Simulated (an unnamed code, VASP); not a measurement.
# V2NO2 in two plane-wave programs, part 2 of 3

Wanted: the spread between two codes on one cell, functional and k mesh. The cell is taken from a series of runs on this material, whose earlier steps may have relaxed, scaled, displaced or heated it; both programs get it as it stands.

VASP 6.6.1 and the unnamed code.

So far: Starting point; VASP: zone-centre phonons, PBEsol.

### Step 2. VASP: zone-centre phonons, PBEsol (continued)

Level of this step: PBEsol, no spin polarisation; plane waves and PAW (N, V_sv, O) (VASP).

Parts of OUTCAR (step 2):

```text
ion  position               nearest neighbor table
   1  0.000  0.000  0.307-   2 2.01   3 2.01   3 2.01   2 2.01   3 2.01   2 2.01
   2  0.333  0.667  0.342-   4 1.93   4 1.93   4 1.93   1 2.01   1 2.01   1 2.01   3 2.82   3 2.82
                             3 2.82
   3  0.667  0.333  0.272-   5 1.93   5 1.93   5 1.93   1 2.01   1 2.01   1 2.01   2 2.82   2 2.82
                             2 2.82
   4  0.667  0.333  0.372-   2 1.93   2 1.93   2 1.93
   5  0.333  0.667  0.241-   3 1.93   3 1.93   3 1.93

  LATTYP: Found a hexagonal cell.
 ALAT       =     2.8714334083
 C/A-ratio  =    11.3532147066

 Subroutine GETGRP returns: Found 12 space group operations
 (whereof  6 operations were pure point group operations)

The static configuration has the point symmetry C_3v.
 The point group associated with its full space group is D_3d.

 Found     37 irreducible k-points:

   k-points           NKPTS =     37   k-points in BZ     NKDIM =     37   number of bands    NBANDS=     27

   dimension x,y,z NGX =    24 NGY =   24 NGZ =  270
   dimension x,y,z NGXF=    48 NGYF=   48 NGZF=  540

   ENCUT  =  600.0 eV  44.10 Ry    6.64 a.u.   5.73  5.73 65.11*2*pi/ulx,y,z

   NELECT =      43.0000    total number of electrons

 k-points in reciprocal lattice and weights: Automatic mesh
   0.00000000  0.00000000  0.00000000       0.003
   0.05555556 -0.00000000  0.00000000       0.019
   0.11111111 -0.00000000  0.00000000       0.019
   0.16666667  0.00000000  0.00000000       0.019
   0.22222222  0.00000000  0.00000000       0.019
   0.27777778  0.00000000  0.00000000       0.019
   0.33333333  0.00000000  0.00000000       0.019
   0.38888889  0.00000000  0.00000000       0.019
   0.44444444  0.00000000  0.00000000       0.019
[...]
0.33333333  0.27777778  0.00000000       0.037
   0.33333333  0.33333333  0.00000000       0.006

 average (electrostatic) potential at core
       1 -73.4897       2 -85.1228       3 -85.1228       4 -79.4023       5 -79.4023

[...]
POSITION                                       TOTAL-FORCE (eV/Angst)
 -----------------------------------------------------------------------------------
      0.00000      0.00000     10.00000         0.000000      0.000000     -0.000000
     -0.00000      1.65782     11.14203         0.000000     -0.000000      0.020101
      1.43572      0.82891      8.85797        -0.000000      0.000000     -0.020101
      1.43572      0.82891     12.13807         0.000000     -0.000000      0.037040
     -0.00000      1.65782      7.86193        -0.000000      0.000000     -0.037040
 -----------------------------------------------------------------------------------
    total drift:                               -0.000000      0.000000      0.000194

 Eigenvectors and eigenvalues of the dynamical matrix
 ----------------------------------------------------

   1 f  =   19.693682 THz   123.739054 2PiTHz  656.910526 cm-1    81.446488 meV
             X         Y         Z           dx          dy          dz
      0.000000  0.000000 10.000000     0.000000    0.000000   -0.947698
     -0.000000  1.657823 11.142027    -0.000000    0.000000    0.219910
      1.435717  0.828911  8.857973     0.000000   -0.000000    0.219910
      1.435717  0.828911 12.138068    -0.000000   -0.000000    0.050729
     -0.000000  1.657823  7.861932    -0.000000    0.000000    0.050729

   2 f  =   18.125732 THz   113.887334 2PiTHz  604.609344 cm-1    74.961971 meV
             X         Y         Z           dx          dy          dz
      0.000000  0.000000 10.000000     0.428896    0.849109    0.000000
     -0.000000  1.657823 11.142027    -0.088804   -0.175810   -0.000000
      1.435717  0.828911  8.857973    -0.088804   -0.175810   -0.000000
      1.435717  0.828911 12.138068    -0.042138   -0.083424   -0.000000
     -0.000000  1.657823  7.861932    -0.042138   -0.083424   -0.000000

   3 f  =   18.125732 THz   113.887334 2PiTHz  604.609344 cm-1    74.961971 meV
             X         Y         Z           dx          dy          dz
      0.000000  0.000000 10.000000     0.849109   -0.428896    0.000000
     -0.000000  1.657823 11.142027    -0.175810    0.088804    0.000000
      1.435717  0.828911  8.857973    -0.175810    0.088804   -0.000000
      1.435717  0.828911 12.138068    -0.083424    0.042138    0.000000
     -0.000000  1.657823  7.861932    -0.083424    0.042138    0.000000

   4 f  =   17.675330 THz   111.057375 2PiTHz  589.585553 cm-1    73.099259 meV
             X         Y         Z           dx          dy          dz
      0.000000  0.000000 10.000000    -0.000000   -0.000000    0.085044
     -0.000000  1.657823 11.142027     0.000000    0.000000    0.327186
      1.435717  0.828911  8.857973     0.000000    0.000000    0.327186
      1.435717  0.828911 12.138068     0.000000   -0.000000   -0.623966
     -0.000000  1.657823  7.861932    -0.000000    0.000000   -0.623966

   5 f  =   16.557166 THz   104.031743 2PiTHz  552.287613 cm-1    68.474906 meV
             X         Y         Z           dx          dy          dz
      0.000000  0.000000 10.000000     0.000000    0.000000   -0.000000
     -0.000000  1.657823 11.142027    -0.000000   -0.000000   -0.295969
      1.435717  0.828911  8.857973    -0.000000    0.000000    0.295969
      1.435717  0.828911 12.138068    -0.000000    0.000000    0.642185
     -0.000000  1.657823  7.861932     0.000000   -0.000000   -0.642185

   6 f  =   11.875936 THz    74.618707 2PiTHz  396.138588 cm-1    49.114903 meV
             X         Y         Z           dx          dy          dz
      0.000000  0.000000 10.000000     0.000000    0.000000   -0.000000
     -0.000000  1.657823 11.142027    -0.116263   -0.230172    0.000000
      1.435717  0.828911  8.857973     0.116263    0.230172    0.000000
      1.435717  0.828911 12.138068     0.296853    0.587693   -0.000000
     -0.000000  1.657823  7.861932    -0.296853   -0.587693    0.000000

   7 f  =   11.875936 THz    74.618707 2PiTHz  396.138588 cm-1    49.114903 meV
             X         Y         Z           dx          dy          dz
      0.000000  0.000000 10.000000    -0.000000   -0.000000    0.000000
     -0.000000  1.657823 11.142027    -0.230172    0.116263    0.000000
      1.435717  0.828911  8.857973     0.230172   -0.116263   -0.000000
      1.435717  0.828911 12.138068     0.587693   -0.296853    0.000000
     -0.000000  1.657823  7.861932    -0.587693    0.296853   -0.000000

   8 f  =   10.557606 THz    66.335392 2PiTHz  352.163815 cm-1    43.662729 meV
             X         Y         Z           dx          dy          dz
      0.000000  0.000000 10.000000    -0.009250   -0.018313   -0.000000
     -0.000000  1.657823 11.142027    -0.154599   -0.306072   -0.000000
      1.435717  0.828911  8.857973    -0.154599   -0.306072    0.000000
      1.435717  0.828911 12.138068     0.278733    0.551830   -0.000000
     -0.000000  1.657823  7.861932     0.278733    0.551830    0.000000

   9 f  =   10.557606 THz    66.335392 2PiTHz  352.163815 cm-1    43.662729 meV
             X         Y         Z           dx          dy          dz
      0.000000  0.000000 10.000000     0.018313   -0.009250    0.000000
     -0.000000  1.657823 11.142027     0.306072   -0.154599    0.000000
      1.435717  0.828911  8.857973     0.306072   -0.154599   -0.000000
      1.435717  0.828911 12.138068    -0.551830    0.278733    0.000000
     -0.000000  1.657823  7.861932    -0.551830    0.278733   -0.000000

  10 f  =    8.044719 THz    50.546460 2PiTHz  268.342939 cm-1    33.270269 meV
             X         Y         Z           dx          dy          dz
      0.000000  0.000000 10.000000     0.000000    0.000000    0.000000
     -0.000000  1.657823 11.142027     0.000000    0.000000   -0.642185
      1.435717  0.828911  8.857973     0.000000   -0.000000    0.642185
      1.435717  0.828911 12.138068    -0.000000   -0.000000   -0.295969
     -0.000000  1.657823  7.861932    -0.000000    0.000000    0.295969

  11 f  =    3.888180 THz    24.430158 2PiTHz  129.695740 cm-1    16.080215 meV
             X         Y         Z           dx          dy          dz
      0.000000  0.000000 10.000000     0.000000    0.000000    0.000000
     -0.000000  1.657823 11.142027     0.296824    0.587707    0.000000
      1.435717  0.828911  8.857973    -0.296824   -0.587707    0.000000
      1.435717  0.828911 12.138068     0.116252    0.230177    0.000000
     -0.000000  1.657823  7.861932    -0.116252   -0.230177    0.000000

  12 f  =    3.888180 THz    24.430158 2PiTHz  129.695740 cm-1    16.080215 meV
             X         Y         Z           dx          dy          dz
      0.000000  0.000000 10.000000    -0.000000    0.000000   -0.000000
     -0.000000  1.657823 11.142027    -0.587707    0.296824   -0.000000
      1.435717  0.828911  8.857973     0.587707   -0.296824   -0.000000
      1.435717  0.828911 12.138068    -0.230177    0.116252   -0.000000
     -0.000000  1.657823  7.861932     0.230177   -0.116252   -0.000000

  13 f/i=    0.004815 THz     0.030254 2PiTHz    0.160613 cm-1     0.019913 meV
             X         Y         Z           dx          dy          dz
      0.000000  0.000000 10.000000     0.000000    0.000000   -0.307629
     -0.000000  1.657823 11.142027     0.000000    0.000000   -0.587017
      1.435717  0.828911  8.857973     0.000000    0.000000   -0.587017
      1.435717  0.828911 12.138068     0.000000    0.000000   -0.328775
     -0.000000  1.657823  7.861932     0.000000    0.000000   -0.328775

  14 f/i=    0.022308 THz     0.140164 2PiTHz    0.744106 cm-1     0.092257 meV
             X         Y         Z           dx          dy          dz
      0.000000  0.000000 10.000000     0.299046   -0.072194    0.000000
     -0.000000  1.657823 11.142027     0.569825   -0.137563    0.000000
      1.435717  0.828911  8.857973     0.569825   -0.137563    0.000000
      1.435717  0.828911 12.138068     0.321015   -0.077497    0.000000
     -0.000000  1.657823  7.861932     0.321015   -0.077497    0.000000

  15 f/i=    0.022308 THz     0.140164 2PiTHz    0.744106 cm-1     0.092257 meV
             X         Y         Z           dx          dy          dz
      0.000000  0.000000 10.000000     0.072194    0.299046    0.000000
     -0.000000  1.657823 11.142027     0.137563    0.569825    0.000000
      1.435717  0.828911  8.857973     0.137563    0.569825    0.000000
      1.435717  0.828911 12.138068     0.077497    0.321015    0.000000
     -0.000000  1.657823  7.861932     0.077497    0.321015    0.000000

 ELASTIC MODULI CONTR FROM IONIC RELAXATION (kBar)
 Direction    XX          YY          ZZ          XY          YZ          ZX
 --------------------------------------------------------------------------------
 XX        -211.3172   -158.0018   -349.9998     -0.0000     77.4817      0.0000
 YY        -158.0018   -211.3172   -349.9998     -0.0000    -77.4817     -0.0000
 ZZ        -349.9998   -349.9998   -732.4649     -0.0000     -0.0000      0.0000
 XY          -0.0000     -0.0000     -0.0000    -26.6577     -0.0000    100.9730
 YZ          77.4817    -77.4817     -0.0000     -0.0000   -232.8620     -0.0000
 ZX           0.0000     -0.0000      0.0000    100.9730     -0.0000   -382.5179
 --------------------------------------------------------------------------------
```

This run has no spin polarisation, so a moment on V, if there is one, isn't seen. Its electron count is odd, so without a moment it is a metal by construction.

(Continued in part 3 of 3.)

[Lines on the potential files, build, host, timing and source positions are cut from VASP's logs without a mark.]

[Logs are printed without paths, hosts, clocks, repeated set-up lines and the standing remarks that a program may print on its own settings, such as how far it seeks lower states.]

[Hosts, paths, dates, database ids (printed as entryN), source tags and the programs' standing remarks are cut or masked in the printed files.]

[VASP runs that did not converge can be left out without a line of their own.]
